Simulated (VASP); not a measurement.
**ZrNbO4: relaxation of cell and atoms with PBE**

The system is ZrNbO4.

```
CELL_PARAMETERS angstrom
0.00000 3.17102 3.17102
3.17102 0.00000 3.17102
3.17102 3.17102 0.00000
ATOMIC_POSITIONS crystal
Zr 0.25000 0.25000 0.25000
Nb 0.00000 0.00000 0.00000
O 0.62587 0.62587 0.12239
O 0.62587 0.12239 0.62587
O 0.12239 0.62587 0.62587
O 0.62587 0.62587 0.62587
```

The cell was built by a generator and needn't be a form met in nature.

- Program: VASP 6.6.1
- Task: relaxation of cell and atoms
- Functional: PBE
- Potentials or basis: VASP PAW PBE potentials, release 64 (Zr_sv, Nb_sv, O)
- Cutoff: 520 eV
- k mesh: 4 × 4 × 4
- Occupations: gaussian, width 0.15 eV
- Spin: no spin polarisation
- Further INCAR settings: PREC = Normal; ALGO = Fast; EDIFF = 0.0001; IBRION = 2; EDIFFG = -0.08; NSW = 24; ISIF = 3

```
Relaxed volume                         : 10.56 Å³/atom
Relaxed cell                           : a = 4.475 Å, b = 4.475 Å, c = 4.475 Å, α = 60.00°, β = 60.00°, γ = 60.00°
Space group after relaxing (to 0.05 Å) : F-43m (No. 216)
Energy gained by relaxing              : 0.7 meV/atom
Ionic steps                            : 7
Pressure after relaxing                : 0.6 GPa
Largest force after relaxing           : 0.015 eV/Å
Band gap on the k mesh                 : none (metal or under the smearing width)
```

Forces on the atoms (eV/Å):
```
Zr   0.000  0.000  0.000
Nb   0.000  0.000  0.000
O   -0.008 -0.008  0.008
O   -0.008  0.008 -0.008
O    0.008 -0.008 -0.008
O    0.008  0.008  0.008
```

Step by step:
```
step  energy change (eV)  largest force (eV/Å)  pressure (GPa)  volume (Å³)
   1              0.0000                0.1871           -2.28        63.77
   2              0.0046                0.0601            2.78        62.39
   3             -0.0031                0.1058            0.68        63.25
   4             -0.0032                0.1081            0.58        63.29
   5             -0.0033                0.1180            0.26        63.33
   6             -0.0032                0.1082           -0.09        63.30
   7             -0.0041                0.0145            0.58        63.36
```

Final structure:
```
Zr Nb O
1.0
     0.00000    3.16422    3.16422
     3.16422    0.00000    3.16422
     3.16422    3.16422    0.00000
Zr Nb O
1 1 4
Direct
  0.25000 0.25000 0.25000
  0.00000 0.00000 0.00000
  0.62525 0.62525 0.12426
  0.62525 0.12426 0.62525
  0.12426 0.62525 0.62525
  0.62525 0.62525 0.62525
```

Levels at points of the mesh, in eV from the Fermi level:
```
           k point  band 22  band 23  band 24  band 25  band 26  band 27
(0.00, 0.00, 0.00)    -0.36    -0.36    -0.36     0.60     0.60     0.60
(0.50, 0.00, 0.00)    -1.04    -0.73     0.16     0.16     0.78     0.78
(0.50, 0.50, 0.00)    -2.98    -0.81    -0.81     0.23     0.23     0.34
```

It took 46 s on 1 thread of Intel(R) Xeon(R) Platinum 8488C (Sapphire Rapids), with other jobs on the host, peak memory 0.16 GiB.

Caveat: the k mesh is coarse (spacing up to 0.43 Å⁻¹), so the values aren't converged; an odd number of electrons without spin polarisation forces a metal; a magnetic or distorted state may lie lower; the relaxation stopped at a loose force limit of 0.08 eV/Å, so its end isn't a converged minimum.
